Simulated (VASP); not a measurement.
Bulk SiC (zinc blende) strained like a (110) film, with no vacuum or surfaces: the strain is along the in-plane [001] axis, the other in-plane axis is held at its unstrained length, and the normal axis and ions are relaxed with LDA. Gaps from LDA in VASP (PAW), over mesh and path in the film cell's folded zone.

| strain (%) | gap (eV) |
|---|---|
| -1 | 1.154 |
| +1 | 1.220 |

Question: Take the line through the two rows and predict the gap at -2 %.

Answer: The slope is 0.033 eV per cent, which gives 1.187 + (0.033)(-2) = 1.12 eV. The run gave 1.03 eV, -0.09 eV from the line, so the dependence isn't linear over this range; another valley or band may have taken over.

Runs of the series that failed, ran out of time, didn't relax or are held back are left out.

The compound is SiC in the zinc blende structure.
